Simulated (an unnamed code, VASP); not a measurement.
# Cross-check of SrO between VASP and the unnamed code

Wanted: the spread between two codes on one cell, functional and k mesh. The cell is taken from a series of runs on this material, whose earlier steps may have relaxed, scaled, displaced or heated it; both programs get it as it stands.

Program: the unnamed code. Level of theory: plane waves, with VASP 6.6.1 beside it; PBEsol. Results are calculated unless marked as measured.

**1. The structure**

The cell holds 4 atoms: 2 O and 2 Sr. Cell: a = 3.535 Å, b = 3.535 Å, c = 28.960 Å, α = 90.0°, β = 90.0°, γ = 90.0°. Vacuum lies along c.

**2. The unnamed code: zone-centre phonons, PBEsol**

The unnamed code runs on its default PAW (the set named soft_2) files.

Second derivatives magnify differences that forces hide, and they need a tight electronic threshold.

input.yaml reads:

```yaml
crystal:
  lattice:
    - [2.4997212407, 2.4997212407, 0.0]
    - [-2.4997212407, 2.4997212407, 0.0]
    - [0.0, 0.0, 28.95997136]
  atoms:
    - { symbol: O, position: [0.5, 0.5, 0.2288282872] }
    - { symbol: O, position: [0.0, 0.0, 0.3091556702] }
    - { symbol: Sr, position: [0.0, 0.0, 0.225048179] }
    - { symbol: Sr, position: [0.5, 0.5, 0.3129357785] }
  periodic: [true, true, false]
kpoints:
  mp_grid: { grid: [8, 8, 1] }
hamiltonian:
  xc: pbesol
scf:
  occupations: { method: fixed }
output:
  eigenvalues: true
phonons:
  method: dfpt
  dielectric: true
```

On the command line:

```
$ dft run input.yaml --threads 8 --pin off --max-ram 14336MiB --backend cpu --events-out ev --progress --plain --runs-dir out
```

Numbers of over 12 decimals in the logs are rounded to 6 here.

Log:

```text
Warning: phonons.dielectric: true without phonons.rigid_motions: the static dielectric tensor ε⁰ will be withheld (ε∞, Z* and the rows of modes are given); for a crystal or a slab, whose only rigid motions are the translations, set phonons.rigid_motions: translations
Warning: crystal.symmetry: narrowed to the stabiliser of the run's FFT grids — unitary ops 16 → 8. A phonons.method: dfpt run fills in the rows of the dynamical matrix that it does not solve by its symmetry operations, which is exact only for operations that map its FFT grids onto themselves: filled in by any other, the frequencies could depend on the order in which like atoms are typed, or, by more than the grids' own error, on where the crystal sits among the grids' points. Excluded: 8 operations. The run can therefore solve more perturbations, solve them on more k-points, or both, and cost more. [rest of the remark cut]
Engine: dft, aarch64-unknown-linux-gnu
Pseudopotentials: kind: paw
Pseudopotential: O, paw, valence charge 6, recommended cutoff 420 eV (normal), O.paw
Pseudopotential: Sr, paw, valence charge 10, recommended cutoff 420 eV (normal), Sr.paw
Functional definition: PBEsol
  exchange = pbesol_x
  correlation = pbesol_c
Crystal: 4 atoms, lattice volume = 361.919 Å³
Basis set: ecut = 420 eV, 7013 PW (Γ), exchange–correlation on 48×48×400 points (8 copies of the dense FFT grid, shifted against one another)
Bands: 20, of which v1, the nominal top of the filled ones, is band 16 counted from 1 (15 counted from 0)
Symmetry: 16 space group operations
k-points: 21 of 64 (irreducible under 2 space group operations, time reversal used)
Non-local potential: O, projectors of the file, l = 0: 2, l = 1: 2, l = 2: 1
Non-local potential: Sr, projectors of the file, l = 0: 3, l = 1: 2, l = 2: 2
PAW form: soft (Blöchl's): semilocal exchange-correlation on the pseudo side does not see the compensation charge
PAW frozen core: O, regenerated for the run's functional, and the local potential with it (the file was generated under x = pbe(κ = 0.804, μ = 0.219515), c = pbe(β = 0.066725))
PAW frozen core: Sr, regenerated for the run's functional, and the local potential with it (the file was generated under x = pbe(κ = 0.804, μ = 0.219515), c = pbe(β = 0.066725))
PAW one-centre angular grid: O, 110 points (default); XC on 64 Gauss nodes
PAW one-centre angular grid: Sr, 110 points (default); XC on 64 Gauss nodes
Initial density: superposition of atomic densities (neutral atoms: chi_scale 0, normalization atom), corrected by the library's trained network
Initial wavefunctions: pseudopotential atomic-orbital guess
Functional: x = pbesol(κ = 0.804, μ = 0.123457), c = pbesol(β = 0.046)
SCF iter   1: F=—  HF=-8111.427562 eV  |F-HF|=—  |Δ(HF+E_count)|=         —  Δρ=5.54e-3  dr2=1.01e-1  ethr=1.77e-3  ⟨swp⟩=8.3  Hψ=2733  notcnv=0  defer=40
preconditioner: auto → Resta (q_TF=auto, 1.821 Å⁻¹)  ε∞=1.6  [insulator: Δε(μ)=2.052 eV  Ē_g=13.193 eV  n_scr=28 (ndim 8)  ℏωp=10.3 eV  f_vac=0.772  ε∞_Penn≈1.6  vacuum switching on, ρ_ref=1.3e-2 e/Å³]
SCF iter   2: F=—  HF=-8111.420985 eV  |F-HF|=—  |Δ(HF+E_count)|=   6.58e-3  Δρ=4.40e-3  dr2=6.35e-2  ethr=3.15e-4  ⟨swp⟩=3.4  Hψ=1024  notcnv=0  defer=44
SCF iter   3: F=—  HF=-8111.407043 eV  |F-HF|=—  |Δ(HF+E_count)|=   1.39e-2  Δρ=4.16e-4  dr2=6.32e-4  ethr=1.98e-4  ⟨swp⟩=3.0  Hψ=732  notcnv=0  defer=41
SCF iter   4: F=—  HF=-8111.407654 eV  |F-HF|=—  |Δ(HF+E_count)|=   6.11e-4  Δρ=1.44e-4  dr2=7.91e-5  ethr=1.98e-6  ⟨swp⟩=5.8  Hψ=1185  notcnv=0  defer=42
SCF iter   5: F=—  HF=-8111.407703 eV  |F-HF|=—  |Δ(HF+E_count)|=   4.97e-5  Δρ=3.77e-5  dr2=5.29e-6  ethr=2.47e-7  ⟨swp⟩=4.2  Hψ=829  notcnv=0  defer=42
SCF iter   6: F=—  HF=-8111.407703 eV  |F-HF|=—  |Δ(HF+E_count)|=   2.56e-8  Δρ=1.33e-5  dr2=6.42e-7  ethr=1.65e-8  ⟨swp⟩=3.0  Hψ=929  notcnv=0  defer=42
SCF iter   7: F=—  HF=-8111.407651 eV  |F-HF|=—  |Δ(HF+E_count)|=   5.20e-5  Δρ=1.46e-6  dr2=8.77e-9  ethr=2.00e-9  ⟨swp⟩=3.6  Hψ=1003  notcnv=0  defer=42
SCF iter   8: F=—  HF=-8111.407651 eV  |F-HF|=—  |Δ(HF+E_count)|=   1.17e-9  Δρ=4.67e-7  dr2=8.80e-10  ethr=2.74e-11  ⟨swp⟩=3.0  Hψ=901  notcnv=0  defer=42
SCF iter   9: F=-8111.407651 eV  HF=-8111.407651 eV  |F-HF|=2.27e-11  |Δ(HF+E_count)|=  1.79e-10  Δρ=6.96e-8  dr2=2.16e-11  ethr=1.00e-12  ⟨swp⟩=24.0  Hψ=5488  notcnv=0
SCF 1 converged in 9 iterations: F = -8111.407651 eV  dr2 = 2.16e-11
  greatest PAW one-centre occupation: 0.987 electrons in one spin orbital (limit 2), on the Sr atom at site 3 (counted from 0), in its partial waves of l = 0
DFPT response loops at Γ: preconditioner auto → none (the input reference at scf.mixing.eps_inf says where Resta's filter doesn't serve); β = 0.50; Broyden in place of MSR1
── the response to a field inside a basis, on 8×8×1 k-points: an SCF that follows is theirs, and a resumed run solves both again ──
Bands: 17, of which v1, the nominal top of the filled ones, is band 16 counted from 1 (15 counted from 0)
k-points: 10 of 64 (irreducible under 8 space group operations)
Initial density: handed on by an earlier stage of this run
Initial wavefunctions: pseudopotential atomic-orbital guess (no wavefunctions were taken with the density)
Eigensolver: Dense (10 Hₖ)
SCF iter   1: F=—  HF=-8111.406844 eV  |F-HF|=—  |Δ(HF+E_count)|=         —  Δρ=1.48e-4  dr2=1.85e-5  ethr=1.00e-1
preconditioner: auto → Resta (q_TF=auto, 1.821 Å⁻¹)  ε∞=1.7  [insulator: Δε(μ)=2.304 eV  Ē_g=12.463 eV  n_scr=28 (ndim 8)  ℏωp=10.3 eV  f_vac=0.773  ε∞_Penn≈1.7  vacuum switching on, ρ_ref=1.1e-2 e/Å³]
SCF iter   2: F=—  HF=-8111.406845 eV  |F-HF|=—  |Δ(HF+E_count)|=   1.37e-6  Δρ=6.81e-5  dr2=1.13e-5  ethr=5.78e-8
SCF iter   3: F=—  HF=-8111.406845 eV  |F-HF|=—  |Δ(HF+E_count)|=   4.00e-8  Δρ=4.64e-5  dr2=3.02e-6  ethr=3.52e-8
SCF iter   4: F=-8111.406845 eV  HF=-8111.406845 eV  |F-HF|=1.22e-8  |Δ(HF+E_count)|=   1.22e-7  Δρ=3.13e-6  dr2=1.78e-8  ethr=9.43e-9
SCF 1 converged in 4 iterations: F = -8111.406845 eV  dr2 = 1.78e-8
  greatest PAW one-centre occupation: 0.987 electrons in one spin orbital (limit 2), on the Sr atom at site 2 (counted from 0), in its partial waves of l = 0
DFPT response loops at Γ: mixed as the last ones told, above
SCF converged after 9 iterations
Free energy (F): -8111.407651 eV
Harris-Foulkes:  -8111.407651 eV  (|F-HF|=2.27e-11)
Internal energy: -8111.407651 eV  (E = F + TS)
E sigma→0 (E₀):  -8111.407651 eV
Fermi energy:    -3.316224 eV
--- Per-component energies (eV) ---
  E_band       = -478.980496
  E_kinetic    = 844.396574
  E_local      = -44234.926483  (includes V_loc(G=0)·N_el)
  E_nonlocal   = 503.463087
  E_hartree    = 21538.199893
  E_xc         = -492.589886
  E_vxc        = -514.695889  (∫ρ·V_xc dr)
  E_paw        = -5592.853426  (= ΣΔE_a)
  E_vpaw       = -153.622354  (= ΣTr[D̂ρ^β])
  E_aug_tail   = 0.004801  (compensation charges beyond the density's cutoff)
  E_ewald      = 19322.558519
  E_core_change = 0.339271  (= ΣΔE_core)
  E_smearing   = -0.000000  (= −TS)
  E_closure    = 0.000000  (closes the sum)
  Σ components = -8111.407651   (vs F -8111.407651, Δ=0.00e0)
--- Band table (eV; the first three rows and the last of 21) ---
  k-point 0: bands = [... 12 lower, -3.4511, -3.4511, -3.3162, -3.3162, -1.1519 (-1.1521°), -0.6235 (-0.6255°), 0.2892, 0.3552]
  k-point 1: bands = [... 12 lower, -3.6903, -3.6902, -3.6272, -3.5221, -0.9393 (-0.9396°), -0.4574 (-0.4593°), 0.5534, 0.7006]
  k-point 2: bands = [... 12 lower, -4.2124, -4.0246, -4.0092, -3.9730, -0.3795 (-0.3797°), 0.0385 (0.0372°), 1.1225, 1.2431]
  k-point 20: bands = [... 12 lower, -3.7822, -3.7822, -3.3912, -3.3912, 0.9260, 0.9260, 2.9962, 2.9962]
  ° read free of the cell's end (the report's vacuum.weakly_bound_levels)
--- Phonons (Γ-DFPT): 8 representative perturbations + reference, on 21 of 64 k-points (Σ response iterations 35) ---
  ASR residual: 2.531e-4 → 0.000e0 eV/Å²; symmetrization residual: 4.096e-6 eV/Å²
  The last average, over the group as it would stand without the narrowing to the FFT grids, took up to 8.684e-6 eV/Å² of the zone centre's force constants
  ASR residual per site (eV/Å²): 1.35e-4 1.80e-4 2.53e-4 2.48e-4
  Γ frequencies (cm⁻¹): 0.00 0.00 0.00 107.76 107.76 176.69 249.53 249.53 259.04 259.04 309.23 413.10
  ε∞ (high-frequency dielectric tensor):
        1.558196    -0.000000     0.000000
       -0.000000     1.558196    -0.000000
        0.000000    -0.000000     1.168564
  α∞ (the layer's polarisability for a field applied outside it; Å, Gaussian; ε∞ is over the cell's 28.960 Å):
        1.286397    -0.000000     0.000000
       -0.000000     1.286397    -0.000000
        0.000000    -0.000000     0.388466
  ε⁰ (static dielectric tensor): not given — the deck does not say what the cell's rigid motions are, and on a molecule in a box or a wire the rigid rotations would enter the sum over the modes at Γ. For a crystal or a slab, whose only rigid motions are the translations, set phonons.rigid_motions: translations.
  Born effective charges Z* (e; rows j = field, columns β = displacement):
    site 0:
        -2.51689    0.00000   -0.00000
         0.00000   -2.51689   -0.00000
        -0.00000    0.00000   -0.51104
    site 1:
        -2.51689   -0.00000    0.00000
         0.00000   -2.51689    0.00000
         0.00000    0.00000   -0.51104
    site 2:
         2.51689   -0.00000   -0.00000
        -0.00000    2.51689   -0.00000
        -0.00000   -0.00000    0.51104
    site 3:
         2.51689   -0.00000    0.00000
        -0.00000    2.51689    0.00000
         0.00000    0.00000    0.51104
  Z* charge neutrality: 1.194e-3 e pre-enforcement
  solved inside a basis spanned on kpoints, on 8×8×1 k-points, its susceptibility summed on 12×12×1: ε∞ is read to err by 3.3e-3, Z* by 1.2e-2 e (field_mesh: kpoints solves on kpoints); Z* is corrected for what the basis lacks
  optical modes at Γ without the LO–TO term, one row a degenerate level:
      ω (cm⁻¹)  modes    IR ((D/Å)²/amu)
        107.76      2             0.0000
        176.69      1             0.0000
        249.53      2            43.2109
        259.04      2             0.0000
        309.23      1             0.0000
        413.10      1             0.8907
```

Run time: 34 s. Hardware: 8 threads of Arm Neoverse V1, shared host; peak memory 1.2 GiB.

(Continued in part 2 of 3.)

[Lines on the potential files, build, host, timing and source positions are cut from VASP's logs without a mark.]

[Logs are printed without paths, hosts, clocks, repeated set-up lines and the standing remarks that a program may print on its own settings, such as how far it seeks lower states.]

[Hosts, paths, dates, database ids (printed as entryN), source tags and the programs' standing remarks are cut or masked in the printed files.]

[VASP runs that did not converge can be left out without a line of their own.]
